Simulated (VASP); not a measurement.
Calculation: PBEsol GGA, VASP's PBE PAW potentials (set 64) (plane waves; VASP).

VASP input:

File KPOINTS:
```
Automatic mesh
0
gamma
 9 9 1
0 0 0
```

### INCAR
```
SYSTEM = Re
PREC = Accurate
ENCUT = 300
EDIFF = 1E-6
NELM = 100
ALGO = Normal
LREAL = .FALSE.
LASPH = .TRUE.
ISMEAR = -1
SIGMA = 0.05
GGA = PS
LMAXMIX = 6
LWAVE = .FALSE.
LCHARG = .FALSE.
ISIF = 2
```

### POSCAR
```
Re
1
    2.7371340000     0.0000000000     0.0000000000
   -1.3685670000     2.3704270000     0.0000000000
    0.0000000000     0.0000000000    34.7103030000
Re
4
Direct
  0.3333330000   0.6666670000   0.4033380000
  0.6666670000   0.3333330000   0.4677770000
  0.3333330000   0.6666670000   0.5322190000
  0.6666670000   0.3333330000   0.5966620000
```

POTCAR, in this order: Re (PBE.64 set). Program: vasp_std.

Output

File OSZICAR:
```
       N       E                     dE             d eps       ncg     rms          rms(c)
DAV:   1     0.182355401646E+03    0.18236E+03   -0.76300E+03   704   0.101E+03
DAV:   2    -0.523504362388E+01   -0.18759E+03   -0.17224E+03   752   0.999E+02
DAV:   3    -0.466852671908E+02   -0.41450E+02   -0.39023E+02   856   0.277E+02
DAV:   4    -0.528845407627E+02   -0.61993E+01   -0.54291E+01   814   0.775E+01
DAV:   5    -0.538860632459E+02   -0.10015E+01   -0.89730E+00   832   0.292E+01    0.593E+01
DAV:   6    -0.525069808072E+02    0.13791E+01   -0.18071E+01   856   0.687E+01    0.268E+01
DAV:   7    -0.718305187919E+02   -0.19324E+02   -0.18471E+02   864   0.250E+02    0.290E+01
DAV:   8    -0.490935987809E+02    0.22737E+02   -0.12269E+02   804   0.183E+02    0.861E+00
DAV:   9    -0.507870315147E+02   -0.16934E+01   -0.18731E+01   848   0.479E+01    0.391E+00
DAV:  10    -0.508172881118E+02   -0.30257E-01   -0.34018E+00   830   0.255E+01    0.301E+00
DAV:  11    -0.508228967759E+02   -0.56087E-02   -0.70572E-01   864   0.114E+01    0.302E+00
DAV:  12    -0.508365178227E+02   -0.13621E-01   -0.14286E-01   848   0.303E+00    0.279E+00
DAV:  13    -0.508408973518E+02   -0.43795E-02   -0.52731E-02   856   0.193E+00    0.251E+00
DAV:  14    -0.508402928329E+02    0.60452E-03   -0.52330E-02   792   0.261E+00    0.976E-01
DAV:  15    -0.508399645956E+02    0.32824E-03   -0.11756E-02   808   0.124E+00    0.724E-01
DAV:  16    -0.508389296060E+02    0.10350E-02   -0.41475E-03   800   0.685E-01    0.622E-01
DAV:  17    -0.508322416952E+02    0.66879E-02   -0.13433E-02   856   0.151E+00    0.534E-01
DAV:  18    -0.508304891244E+02    0.17526E-02   -0.67886E-03   864   0.116E+00    0.338E-01
DAV:  19    -0.508300224502E+02    0.46667E-03   -0.27775E-03   864   0.812E-01    0.147E-01
DAV:  20    -0.508299919397E+02    0.30511E-04   -0.15016E-03   864   0.547E-01    0.667E-02
DAV:  21    -0.508300384352E+02   -0.46496E-04   -0.43921E-04   744   0.171E-01    0.287E-02
DAV:  22    -0.508300896375E+02   -0.51202E-04   -0.26659E-04   808   0.230E-01    0.195E-02
DAV:  23    -0.508301213973E+02   -0.31760E-04   -0.85123E-05   688   0.660E-02    0.185E-02
DAV:  24    -0.508301537485E+02   -0.32351E-04   -0.63381E-05   584   0.953E-02    0.182E-02
DAV:  25    -0.508301703771E+02   -0.16629E-04   -0.23312E-05   584   0.547E-02    0.271E-02
DAV:  26    -0.508301744750E+02   -0.40979E-05   -0.97999E-06   560   0.311E-02    0.228E-02
DAV:  27    -0.508301780458E+02   -0.35708E-05   -0.51134E-06   432   0.459E-02    0.143E-02
DAV:  28    -0.508301821382E+02   -0.40924E-05   -0.90736E-06   536   0.369E-02    0.807E-03
DAV:  29    -0.508301843365E+02   -0.21983E-05   -0.17789E-06   384   0.302E-02    0.109E-02
DAV:  30    -0.508301870445E+02   -0.27081E-05   -0.11747E-06   360   0.343E-02    0.511E-03
DAV:  31    -0.508301918567E+02   -0.48121E-05   -0.23778E-06   416   0.176E-02    0.496E-03
DAV:  32    -0.508301926141E+02   -0.75747E-06   -0.79787E-07   312   0.334E-02
   1 F= -.50830193E+02 E0= -.50816293E+02  d E =-.277990E-01
```

### OUTCAR
```
------------------------ aborting loop because EDIFF is reached ----------------------------------------
  FORCE on cell =-STRESS in cart. coord.  units (eV):
  Direction    XX          YY          ZZ          XY          YZ          ZX
  --------------------------------------------------------------------------------------
  Total       -4.6534321     -4.6534298     -6.2572068      0.0000000      0.0000000     -0.0000000
  in kB      -33.1057104    -33.1056942    -44.5153754      0.0000000      0.0000000     -0.0000000
  external PRESSURE =     -36.9089267 kB  Pullay stress =       0.0000000 kB
  volume of cell :      225.21
      direct lattice vectors                 reciprocal lattice vectors
     2.737134000  0.000000000  0.000000000     0.365345650  0.210932461  0.000000000
    -1.368567000  2.370427000  0.000000000     0.000000000  0.421864921  0.000000000
     0.000000000  0.000000000 34.710303000     0.000000000  0.000000000  0.028809890
 POSITION                                       TOTAL-FORCE (eV/Angst)
 -----------------------------------------------------------------------------------
     -0.00000      1.58029     13.99998         0.000000     -0.000000      1.345247
      1.36857      0.79014     16.23668        -0.000000     -0.000000     -1.451371
     -0.00000      1.58029     18.47348         0.000000      0.000000      1.451371
      1.36857      0.79014     20.71032        -0.000000      0.000000     -1.345247
 -----------------------------------------------------------------------------------
    total drift:                                0.000000     -0.000000      0.056087
  FREE ENERGIE OF THE ION-ELECTRON SYSTEM (eV)
  ---------------------------------------------------
  free  energy   TOTEN  =       -50.8301926141 eV

  energy  without entropy=      -50.8023936597  energy(sigma->0) =      -50.81629314
```
(Selected blocks of OUTCAR.)

At this cut-off the stress carries a Pulay error, which pulls relaxed volumes low. The cell holds a wide vacuum, so values per volume refer to the whole cell.

The cell is a four-layer (0001) slab of hcp rhenium with vacuum, its atoms held fixed and not relaxed, hence the large forces.
